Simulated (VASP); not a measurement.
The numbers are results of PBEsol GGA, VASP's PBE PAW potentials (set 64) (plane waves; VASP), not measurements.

Input for VASP

**INCAR**
```
# general
SYSTEM =Zr
PREC   =Accurate
ENCUT  =400
LREAL  =.FALSE.
LASPH  =.TRUE.
ICHARG =11

# electronic loop
EDIFF  =1E-7
NELM   =100
ALGO   =Normal
LMAXMIX=4

# smearing
ISMEAR =0
SIGMA  =0.05

# functional
GGA    =PS

# output
LWAVE  =.FALSE.
LCHARG =.FALSE.
LORBIT =11
```

KPOINTS:
```
k-points along high-symmetry lines
10
Line-mode
Reciprocal
  0.000000   0.000000   0.000000 ! GAMMA
  0.500000   0.000000   0.000000 ! M

  0.500000   0.000000   0.000000 ! M
  0.333333   0.333333   0.000000 ! K

  0.333333   0.333333   0.000000 ! K
  0.000000   0.000000   0.000000 ! GAMMA

  0.000000   0.000000   0.000000 ! GAMMA
  0.000000   0.000000   0.500000 ! A

  0.000000   0.000000   0.500000 ! A
  0.500000   0.000000   0.500000 ! L

  0.500000   0.000000   0.500000 ! L
  0.333333   0.333333   0.500000 ! H

  0.333333   0.333333   0.500000 ! H
  0.000000   0.000000   0.500000 ! A

  0.500000   0.000000   0.500000 ! L
  0.500000   0.000000   0.000000 ! M

  0.333333   0.333333   0.500000 ! H
  0.333333   0.333333   0.000000 ! K
```

File POSCAR:
```
Zr
10.2508220
  0.3101815211   0.0000000000   0.0000000000
 -0.1550907605   0.2686250673   0.0000000000
  0.0000000000   0.0000000000   0.5000000018
Zr
2
direct
  0.3333330000   0.6666670000   0.2500000000
  0.6666670000   0.3333330000   0.7500000000
```

POTCAR, in this order: Zr_sv (PBE.64 set). Program: vasp_std. Read from the step before: CHGCAR.

The run wrote:

### OSZICAR
```
       N       E                     dE             d eps       ncg     rms          rms(c)
DAV:   1     0.186413064259E+03    0.18641E+03   -0.12355E+04  2904   0.124E+03
DAV:   2    -0.476922735961E+01   -0.19118E+03   -0.18939E+03  3592   0.376E+02
DAV:   3    -0.179448790820E+02   -0.13176E+02   -0.13026E+02  5440   0.692E+01
DAV:   4    -0.181764821799E+02   -0.23160E+00   -0.23135E+00  3200   0.104E+01
DAV:   5    -0.181821051968E+02   -0.56230E-02   -0.56229E-02  4408   0.113E+00
DAV:   6    -0.181821427596E+02   -0.37563E-04   -0.37563E-04  3336   0.107E-01
DAV:   7    -0.181821438139E+02   -0.10542E-05   -0.10537E-05  4640   0.127E-02
DAV:   8    -0.181821438248E+02   -0.10923E-07   -0.11512E-07  2816   0.150E-03
   1 F= -.18182144E+02 E0= -.18180162E+02  d E =-.396284E-02
```

File OUTCAR:
```
 val. band max:        9.3471554447   @ k =   0.0000   0.0000   0.4444

 cond. band min:       9.3682060578   @ k =   0.3333   0.3333   0.2778



 k-point     1 :       0.0000    0.0000    0.0000
  band No.  band energies     occupation
      1     -39.3811      2.00000
      2     -39.2072      2.00000
      3     -17.9941      2.00000
      4     -17.0046      2.00000
      5     -17.0046      2.00000
      6     -16.8762      2.00000
      7     -16.8543      2.00000
      8     -16.8543      2.00000
      9       3.5474      2.00000
     10       6.1350      2.00000
     11      10.1652      0.00000
     12      10.1652      0.00000
     13      10.1988      0.00000
     14      10.5117      0.00000
     15      10.8679      0.00000
     16      10.8679      0.00000

 k-point     2 :       0.0556    0.0000    0.0000
  band No.  band energies     occupation
      1     -39.3769      2.00000
      2     -39.2053      2.00000
      3     -17.9834      2.00000
      4     -17.0296      2.00000
      5     -17.0125      2.00000
      6     -16.8806      2.00000
      7     -16.8804      2.00000
      8     -16.8577      2.00000
      9       3.6393      2.00000
     10       6.2212      2.00000
     11       9.8616      0.00000
     12      10.2506      0.00000
     13      10.3198      0.00000
     14      10.4504      0.00000
     15      10.7839      0.00000
     16      10.9486      0.00000

 k-point     3 :       0.1111    0.0000    0.0000
  band No.  band energies     occupation
      1     -39.3645      2.00000
      2     -39.1998      2.00000
      3     -17.9518      2.00000
      4     -17.1017      2.00000
      5     -17.0353      2.00000
      6     -16.9543      2.00000
      7     -16.8934      2.00000
      8     -16.8676      2.00000
      9       3.9071      2.00000
     10       6.4638      2.00000
     11       9.4785      0.00124
     12       9.8311      0.00000
     13      10.5042      0.00000
     14      10.5225      0.00000
...
```

The density is held fixed in this step, so its total energy and stress have no physical meaning. Zr is a metal: the "val. band max" and "cond. band min" lines give only the levels nearest the Fermi level among the sampled k-points, not the edges of a gap. That Fermi level and the occupations come from the points on the lines, not from a full mesh.

The structure comes from a measured Zr entry (P6_3/mmc) of the Crystallography Open Database, whose conditions weren't checked. It was relaxed first.
